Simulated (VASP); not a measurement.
# YTe (P4/mmm) in VASP: a series of runs

Runs on YTe. Level: PBE. Tasks: single point.

Program: VASP 6.6.1. These are calculated values, not measurements. Logs are shortened: lines on timing, memory, paths and dates and some standing lists are left out, and cuts for length are marked.

## 1. The cell of the first run

The typed cell holds 2 atoms: a = 3.403 Å, b = 3.403 Å, c = 3.410 Å, α = 90.00°, β = 90.00°, γ = 90.00°.

## 2. Single point, PBE

File INCAR:

```
SYSTEM = YTe
ALGO     = Normal         ! electronic algorithm
EDIFF    = 1E-6           ! SCF threshold, eV
ENCUT    = 500            ! plane-wave cutoff, eV
GGA      = PE             ! functional
GGA_COMPAT= .FALSE.      
ISIF     = 2              ! what is computed and relaxed
ISMEAR   = -1             ! smearing method
LASPH    = .TRUE.         ! aspherical terms in the spheres
LCHARG   = .FALSE.        ! write CHGCAR
LREAL    = .FALSE.        ! projectors in reciprocal space
LWAVE    = .FALSE.        ! write WAVECAR
NBANDS   = 16             ! bands
NELM     = 120            ! most SCF steps
PREC     = Accurate       ! precision mode
SIGMA    = 0.05           ! smearing width, eV
```

File KPOINTS:

```
k-points
0
G
  7 7 5
  0 0 0
```

File POSCAR:

```
YTe
1.0
    3.4030432234      0.0000000000      0.0000000000
    0.0000000000      3.4030432234      0.0000000000
    0.0000000000      0.0000000000      3.4097988264
Y Te
1 1
Direct
    0.0000000000      0.0000000000      0.0000000000
    0.5000000000      0.5000000000      0.5000000000
```

Potentials or basis: VASP PAW PBE potentials, release 64 (Y_sv, Te).

Launch:

```sh
$ cat potpaw_PBE.64/Y_sv/POTCAR potpaw_PBE.64/Te/POTCAR > POTCAR
$ mpirun -np 1 vasp_std > vasp.out
```

OUTCAR:

```text
SYSTEM = YTe
   EDIFF = 1E-6
   ENCUT = 500
   GGA = PE
   ISIF = 2
   ISMEAR = -1
   LASPH = .TRUE.
   LREAL = .FALSE.
   NELM = 120
   PREC = Accurate

 ion  position               nearest neighbor table
   1  0.000  0.000  0.000-   2 2.95   2 2.95   2 2.95   2 2.95   2 2.95   2 2.95   2 2.95   2 2.95

   2  0.500  0.500  0.500-   1 2.95   1 2.95   1 2.95   1 2.95   1 2.95   1 2.95   1 2.95   1 2.95

  LATTYP: Found a simple tetragonal cell.
 ALAT       =     3.4030432234
 C/A-ratio  =     1.0019851652

  Lattice vectors:

 A1 = (   3.4030432234,   0.0000000000,   0.0000000000)
 A2 = (   0.0000000000,   3.4030432234,   0.0000000000)
 A3 = (   0.0000000000,   0.0000000000,   3.4097988264)

Analysis of symmetry for initial positions (statically):
=====================================================================
 Subroutine PRICEL returns:
 Original cell was already a primitive cell.

 Routine SETGRP: Setting up the symmetry group for a
 simple tetragonal supercell.

 Subroutine GETGRP returns: Found 16 space group operations
 (whereof 16 operations were pure point group operations)
 out of a pool of 16 trial point group operations.

The static configuration has the point symmetry D_4h.

Analysis of symmetry for dynamics (positions and initial velocities):
=====================================================================
 Subroutine PRICEL returns:
 Original cell was already a primitive cell.

 Routine SETGRP: Setting up the symmetry group for a
 simple tetragonal supercell.

 Subroutine GETGRP returns: Found 16 space group operations
 (whereof 16 operations were pure point group operations)
 out of a pool of 16 trial point group operations.

The dynamic configuration has the point symmetry D_4h.

 Subroutine INISYM returns: Found 16 space group operations
 (whereof 16 operations are pure point group operations),
 and found     1 'primitive' translations

----------------------------------------------------------------------------------------

                                     Primitive cell

  volume of cell :      39.4879

  direct lattice vectors                    reciprocal lattice vectors
     3.403043223  0.000000000  0.000000000     0.293854628  0.000000000  0.000000000
     0.000000000  3.403043223  0.000000000     0.000000000  0.293854628  0.000000000
     0.000000000  0.000000000  3.409798826     0.000000000  0.000000000  0.293272434

  length of vectors
     3.403043223  3.403043223  3.409798826     0.293854628  0.293854628  0.293272434

  position of ions in fractional coordinates (direct lattice)
[... 79 lines left out ...]
   EDIFF  = 0.1E-05   stopping-criterion for ELM
   LREAL  =      F    real-space projection
   EDIFFG = 0.1E-04   stopping-criterion for IOM
   NSW    =      0    number of steps for IOM
   IBRION =     -1    ionic relax: 0-MD 1-quasi-New 2-CG
   NFREE  =      0    steps in history (QN), initial steepest desc. (CG)
   ISIF   =      2    stress and relaxation
   ISYM   =      2    0-nonsym 1-usesym 2-fastsym
   POTIM  = 0.5000    time-step for ionic-motion
   TEBEG  =    0.0;   TEEND  =   0.0 temperature during run
   PSTRESS=    0.0 pullay stress
   NELECT =      17.0000    total number of electrons
   NUPDOWN=      -1.0000    fix difference up-down
   EMIN   =  10.00;   EMAX   =-10.00  energy-range for DOS
   EFERMI =   0.00;   METHOD = LEGACY
   ISMEAR =    -1;   SIGMA  =   0.05  broadening in eV -4-tet -1-fermi 0-gaus
   EFERMI_NEDOS =   21; number of points for ismear=-14 and -15
   IALGO  =     38    algorithm
   IMIX   =      4    mixing-type and parameters
     AMIX     =   0.40;   BMIX     =  1.00
     AMIX_MAG =   1.60;   BMIX_MAG =  1.00
  volume/ion in A,a.u.               =      19.74       133.24
  Fermi-wavevector in a.u.,A,eV,Ry     =   1.236146  2.335978 20.790490  1.528058
  Thomas-Fermi vector in A             =   2.370767
   LORBIT       =      0    0 simple, 1 ext, 2 COOP (PROOUT), +10 PAW based schemes
   GGA     = PE    functional components
   LHFCALC =     F    Hartree Fock is set to
   AEXX    =    0.0000 exact exchange contribution
   IVDW    =     0    specifies the selected vdW correction
   LEPSILON=     F    determine dielectric tensor
   LRPA    =     F    only Hartree local field effects (RPA)
 non-spin polarized calculation
  energy-cutoff  :      500.00
  volume of cell :       39.49
 maximum number of plane-waves:      1021
 NGX is ok and might be reduce to    28
   NGX = 13   NGY = 13   NGZ = 13

 number of electron      17.0000001 magnetization

 Free energy of the ion-electron system (eV)
  ---------------------------------------------------
  ext. energy  EPLUGINS =         0.00000000
  ---------------------------------------------------
  free energy    TOTEN  =       -10.57049995 eV

  energy without entropy =      -10.56081824  energy(sigma->0) =      -10.56565909

 E-fermi :   9.9556     XC(G=0): -11.6674

 val. band max:        9.9529530287   @ k =   0.1429   0.1429   0.4000
 cond. band min:       9.9925652615   @ k =   0.2857   0.2857   0.0000
 fundamental gap:      0.0396122329
 Fermi energy:         9.9556375645

 k-point     1 :       0.0000    0.0000    0.0000
  band No.  band energies     occupation
      1     -32.1391      2.00000
      2     -12.1015      2.00000
      3     -12.0903      2.00000
      4     -12.0903      2.00000
      5      -4.1684      2.00000
      6       8.2573      2.00000
[... 433 lines left out ...]
      3     -12.5894      2.00000
      4     -11.9619      2.00000
      5      -2.0297      2.00000
      6       4.7613      2.00000
[... 8 lines left out ...]
     15      19.2351      0.00000
     16      20.0827      0.00000

 [... further k-points ...]

------------------------ aborting loop because EDIFF is reached ----------------------------------------

  FORCE on cell =-STRESS in cart. coord.  units (eV):
  Direction    XX          YY          ZZ          XY          YZ          ZX
  --------------------------------------------------------------------------------------
  -------------------------------------------------------------------------------------
  Total        9.8383126      9.8383126      9.8040122      0.0000000     -0.0000000      0.0000000
  in kB      399.1788386    399.1788386    397.7871378      0.0000000     -0.0000000      0.0000000
  external PRESSURE =     398.7149384 kB  Pullay stress =       0.0000000 kB

 VOLUME and BASIS-vectors are now :
 -----------------------------------------------------------------------------
  energy-cutoff  :      500.00
  volume of cell :       39.49
      direct lattice vectors                 reciprocal lattice vectors
     3.403043223  0.000000000  0.000000000     0.293854628  0.000000000  0.000000000
     0.000000000  3.403043223  0.000000000     0.000000000  0.293854628  0.000000000
     0.000000000  0.000000000  3.409798826     0.000000000  0.000000000  0.293272434

 POSITION                                       TOTAL-FORCE (eV/Angst)
 -----------------------------------------------------------------------------------
      0.00000      0.00000      0.00000         0.000000      0.000000      0.000000
      1.70152      1.70152      1.70490         0.000000      0.000000      0.000000
 -----------------------------------------------------------------------------------
    total drift:                               -0.000000      0.000000     -0.000000

  FREE ENERGIE OF THE ION-ELECTRON SYSTEM (eV)
  ---------------------------------------------------
  free  energy   TOTEN  =       -10.5704999451 eV

  energy  without entropy=      -10.5608182351  energy(sigma->0) =      -10.56565909
```

OSZICAR:

```text
N       E                     dE             d eps       ncg     rms          rms(c)
DAV:   1     0.585718908958E+02    0.58572E+02   -0.78844E+03   960   0.962E+02
DAV:   2    -0.837642052635E+01   -0.66948E+02   -0.63176E+02  1296   0.200E+02
DAV:   3    -0.107708701464E+02   -0.23944E+01   -0.23759E+01  1224   0.292E+01
DAV:   4    -0.108223310889E+02   -0.51461E-01   -0.51438E-01  1240   0.449E+00
DAV:   5    -0.108232787084E+02   -0.94762E-03   -0.94760E-03  1200   0.536E-01    0.355E+01
DAV:   6    -0.105929292167E+02    0.23035E+00   -0.26925E-01  1216   0.356E+00    0.230E+01
DAV:   7    -0.105872328966E+02    0.56963E-02   -0.23477E-01  1640   0.316E+00    0.200E+00
DAV:   8    -0.105713890727E+02    0.15844E-01   -0.66979E-02  1056   0.192E+00    0.369E-01
DAV:   9    -0.105704850316E+02    0.90404E-03   -0.68015E-03  1016   0.598E-01    0.101E-01
DAV:  10    -0.105704992069E+02   -0.14175E-04   -0.21268E-04  1272   0.111E-01    0.106E-01
DAV:  11    -0.105705026487E+02   -0.34418E-05   -0.45648E-05  1088   0.507E-02    0.475E-02
DAV:  12    -0.105705003918E+02    0.22569E-05   -0.41780E-06  1056   0.167E-02    0.147E-02
DAV:  13    -0.105704999451E+02    0.44669E-06   -0.43873E-07   544   0.506E-03
   1 F= -.10570500E+02 E0= -.10565659E+02  d E =-.968171E-02
```

Wall time 56 s (1 thread of Intel Xeon (Emerald Rapids), shared host); peak memory 0.18 GiB.

What came out:

```
Free energy            : -10.5705 eV
Pressure               : 39.9 GPa
Band gap on the k mesh : zero (an odd number of electrons rules out a gap without spin polarisation)
```

Caveat: the k points lie up to 0.37 Å⁻¹ apart, too coarse for converged energies and pressures of a metal; spin-orbit coupling is left out, which moves the levels of the heavy elements; an odd number of electrons without spin polarisation forces a metal; a magnetic or distorted state may lie lower.

## 3. Single point, PBE

This run uses another cell than the first one, of 27.10 Å³/atom.

File INCAR:

```
PREC     = Accurate       # precision mode
ENCUT    = 500            # plane-wave cutoff, eV
EDIFF    = 1E-6           # SCF threshold, eV
ISMEAR   = -1             # smearing method
SIGMA    = 0.05           # smearing width, eV
LREAL    = F              # projectors in reciprocal space
LASPH    = T              # aspherical terms in the spheres
NELM     = 120            # most SCF steps
ALGO     = Normal         # electronic algorithm
ISIF     = 2              # what is computed and relaxed
LWAVE    = F              # write WAVECAR
LCHARG   = F              # write CHGCAR
GGA      = PE             # functional
NBANDS   = 16             # bands
GGA_COMPAT= F
```

File KPOINTS:

```
Automatic mesh
0
Gamma
  7 7 5
```

File POSCAR:

```
YTe
1.0
    3.7824718100      0.0000000000      0.0000000000
    0.0000000000      3.7824718100      0.0000000000
    0.0000000000      0.0000000000      3.7879591583
Y Te
1 1
Direct
    0.0000000000      0.0000000000      0.0000000000
    0.5000000000      0.5000000000      0.5000000000
```

Potentials or basis: VASP PAW PBE potentials, release 64 (Y_sv, Te).

Launch:

```sh
$ cat potpaw_PBE.64/Y_sv/POTCAR potpaw_PBE.64/Te/POTCAR > POTCAR
$ mpirun -np 1 vasp_std > vasp.out
```

OUTCAR:

```text
PREC = Accurate
   ENCUT = 500
   EDIFF = 1E-6
   ISMEAR = -1
   LREAL = F
   LASPH = T
   NELM = 120
   ISIF = 2
   GGA = PE

 ion  position               nearest neighbor table
   1  0.000  0.000  0.000-   2 3.28   2 3.28   2 3.28   2 3.28   2 3.28   2 3.28   2 3.28   2 3.28

   2  0.500  0.500  0.500-   1 3.28   1 3.28   1 3.28   1 3.28   1 3.28   1 3.28   1 3.28   1 3.28

  LATTYP: Found a simple tetragonal cell.
 ALAT       =     3.7824718100
 C/A-ratio  =     1.0014507308

  Lattice vectors:

 A1 = (   3.7824718100,   0.0000000000,   0.0000000000)
 A2 = (   0.0000000000,   3.7824718100,   0.0000000000)
 A3 = (   0.0000000000,   0.0000000000,   3.7879591583)

Analysis of symmetry for initial positions (statically):
=====================================================================
 Subroutine PRICEL returns:
 Original cell was already a primitive cell.

 Routine SETGRP: Setting up the symmetry group for a
 simple tetragonal supercell.

 Subroutine GETGRP returns: Found 16 space group operations
 (whereof 16 operations were pure point group operations)
 out of a pool of 16 trial point group operations.

The static configuration has the point symmetry D_4h.

Analysis of symmetry for dynamics (positions and initial velocities):
=====================================================================
 Subroutine PRICEL returns:
 Original cell was already a primitive cell.

 Routine SETGRP: Setting up the symmetry group for a
 simple tetragonal supercell.

 Subroutine GETGRP returns: Found 16 space group operations
 (whereof 16 operations were pure point group operations)
 out of a pool of 16 trial point group operations.

The dynamic configuration has the point symmetry D_4h.

 Subroutine INISYM returns: Found 16 space group operations
[... 110 lines left out ...]
   EMIN   =  10.00;   EMAX   =-10.00  energy-range for DOS
   EFERMI =   0.00;   METHOD = LEGACY
   ISMEAR =    -1;   SIGMA  =   0.05  broadening in eV -4-tet -1-fermi 0-gaus
   EFERMI_NEDOS =   21; number of points for ismear=-14 and -15
   IALGO  =     38    algorithm
   IMIX   =      4    mixing-type and parameters
     AMIX     =   0.40;   BMIX     =  1.00
     AMIX_MAG =   1.60;   BMIX_MAG =  1.00
  volume/ion in A,a.u.               =      27.10       182.86
  Fermi-wavevector in a.u.,A,eV,Ry     =   1.112343  2.102024 16.834597  1.237308
  Thomas-Fermi vector in A             =   2.248917
   LORBIT       =      0    0 simple, 1 ext, 2 COOP (PROOUT), +10 PAW based schemes
   GGA     = PE    functional components
   LHFCALC =     F    Hartree Fock is set to
   AEXX    =    0.0000 exact exchange contribution
   IVDW    =     0    specifies the selected vdW correction
   LEPSILON=     F    determine dielectric tensor
   LRPA    =     F    only Hartree local field effects (RPA)
 non-spin polarized calculation
  energy-cutoff  :      500.00
  volume of cell :       54.19
 maximum number of plane-waves:      1390
 NGX is ok and might be reduce to    28
   NGX = 13   NGY = 13   NGZ = 13

 number of electron      16.9999999 magnetization

 Free energy of the ion-electron system (eV)
  ---------------------------------------------------
  ext. energy  EPLUGINS =         0.00000000
  ---------------------------------------------------
  free energy    TOTEN  =       -11.96379363 eV

  energy without entropy =      -11.94937415  energy(sigma->0) =      -11.95658389

 E-fermi :   6.9010     XC(G=0): -10.1966

 val. band max:        6.8834500774   @ k =   0.2857   0.0000   0.2000
 cond. band min:       6.9480170468   @ k =   0.2857   0.2857   0.0000
 fundamental gap:      0.0645669694
 Fermi energy:         6.9010003175

 k-point     1 :       0.0000    0.0000    0.0000
  band No.  band energies     occupation
      1     -36.3656      2.00000
      2     -16.2889      2.00000
      3     -16.2889      2.00000
      4     -16.2804      2.00000
      5      -5.8563      2.00000
      6       5.4624      2.00000
[... 433 lines left out ...]
      3     -16.4341      2.00000
      4     -16.2534      2.00000
      5      -4.5180      2.00000
      6       2.2489      2.00000
[... 8 lines left out ...]
     15      14.1554      0.00000
     16      14.8830      0.00000

 [... further k-points ...]

------------------------ aborting loop because EDIFF is reached ----------------------------------------

  FORCE on cell =-STRESS in cart. coord.  units (eV):
  Direction    XX          YY          ZZ          XY          YZ          ZX
  --------------------------------------------------------------------------------------
  -------------------------------------------------------------------------------------
  Total        0.0019200      0.0019200     -0.0029489      0.0000000      0.0000000     -0.0000000
  in kB        0.0567624      0.0567624     -0.0871797      0.0000000      0.0000000     -0.0000000
  external PRESSURE =       0.0087817 kB  Pullay stress =       0.0000000 kB

 VOLUME and BASIS-vectors are now :
 -----------------------------------------------------------------------------
  energy-cutoff  :      500.00
  volume of cell :       54.19
      direct lattice vectors                 reciprocal lattice vectors
     3.782471810  0.000000000  0.000000000     0.264377383  0.000000000  0.000000000
     0.000000000  3.782471810  0.000000000     0.000000000  0.264377383  0.000000000
     0.000000000  0.000000000  3.787959158     0.000000000  0.000000000  0.263994399

 POSITION                                       TOTAL-FORCE (eV/Angst)
 -----------------------------------------------------------------------------------
      0.00000      0.00000      0.00000         0.000000      0.000000      0.000000
      1.89124      1.89124      1.89398         0.000000      0.000000      0.000000
 -----------------------------------------------------------------------------------
    total drift:                               -0.000000      0.000000     -0.000000

  FREE ENERGIE OF THE ION-ELECTRON SYSTEM (eV)
  ---------------------------------------------------
  free  energy   TOTEN  =       -11.9637936294 eV

  energy  without entropy=      -11.9493741464  energy(sigma->0) =      -11.95658389
```

stdout:

```text
POSCAR found type information on POSCAR Y Te
 POSCAR found :  2 types and       2 ions
 scaLAPACK will be used
 LDA part: xc-table for (Slater+PW92), standard interpolation
 POSCAR, INCAR and KPOINTS ok, starting setup
 FFT: planning ... GRIDC
 FFT: planning ... GRID_SOFT
 FFT: planning ... GRID
 WAVECAR not read
 entering main loop
```

Wall time 33 s (1 thread of Intel Xeon 8481C, shared host); peak memory 0.18 GiB.

Results:

- Free energy: -11.9638 eV
- Pressure: 0.0 GPa
- Band gap on the k mesh: zero (an odd number of electrons rules out a gap without spin polarisation)

Caveat: spin-orbit coupling is left out, which moves the levels of the heavy elements; an odd number of electrons without spin polarisation forces a metal; a magnetic or distorted state may lie lower.

## 4. Single point, PBE

This run uses another cell than the first one, of 18.15 Å³/atom.

File INCAR:

```
ALGO = Normal
EDIFF = 1E-6
ENCUT = 500
GGA = PE
GGA_COMPAT = F
ISIF = 2
ISMEAR = -1
LASPH = T
LCHARG = T
LELF = T
LREAL = F
LVHAR = T
LWAVE = F
NBANDS = 16
NELM = 120
PREC = Accurate
SIGMA = 0.05
```

File KPOINTS:

```
k-points
0
Gamma
  7 7 5
```

File POSCAR:

```
YTe
1.0
    3.3193312404      0.0000000000      0.0000000000
    0.0000000000      3.3193312404      0.0000000000
    0.0000000000      0.0000000000      3.2943935518
Y Te
1 1
Direct
    0.0000000000      0.0000000000      0.0000000000
    0.5000000000      0.5000000000      0.5000000000
```

Launch:

```sh
$ cat potpaw_PBE.64/Y_sv/POTCAR potpaw_PBE.64/Te/POTCAR > POTCAR
$ mpirun -np 1 vasp_std > vasp.out
```

Wall time 10 s (1 thread of Intel Xeon 8481C, shared host); peak memory 0.16 GiB.

It converged, with:

```yaml
Free_energy: -9.5903 eV
Pressure: 59.8 GPa
Band_gap_on_the_k_mesh: zero (an odd number of electrons rules out a gap without spin polarisation)
```

Levels at points of the mesh, in eV from the Fermi level:
| k point | band 7 | band 8 | band 9 | band 10 | band 11 | band 12 |
| --- | --- | --- | --- | --- | --- | --- |
| (0.00, 0.00, 0.00) | -1.96 | -0.51 | -0.51 | -0.35 | 4.30 | 4.37 |

Caveat: the k points lie up to 0.38 Å⁻¹ apart, too coarse for converged energies and pressures of a metal; spin-orbit coupling is left out, which moves the levels of the heavy elements; an odd number of electrons without spin polarisation forces a metal; a magnetic or distorted state may lie lower.

## 5. Overview

| cell | gap on the mesh (eV) | pressure (GPa) |
| --- | --- | --- |
| a = 3.403, b = 3.403, c = 3.410 Å, 2 atoms | none | 39.9 |
| a = 3.782, b = 3.782, c = 3.788 Å, 2 atoms | none | 0.0 |
| a = 3.319, b = 3.319, c = 3.294 Å, 2 atoms | none | 59.8 |

Alike in all rows: task single point; level PBE; potentials or basis VASP PAW PBE potentials, release 64 (Y_sv, Te); no spin polarisation; k mesh 7 × 7 × 5; cutoff (eV) 500; smearing fermi-dirac 0.05 eV.

Caveats: some runs use coarse meshes; spin-orbit coupling is left out, which moves the levels of the heavy elements; an odd number of electrons without spin polarisation forces a metal; a magnetic or distorted state may lie lower.

Total energies depend on the potentials used, so only differences within one code and one set of settings carry meaning.

The gap in the log of VASP goes by the Fermi energy; the results here count the filled bands.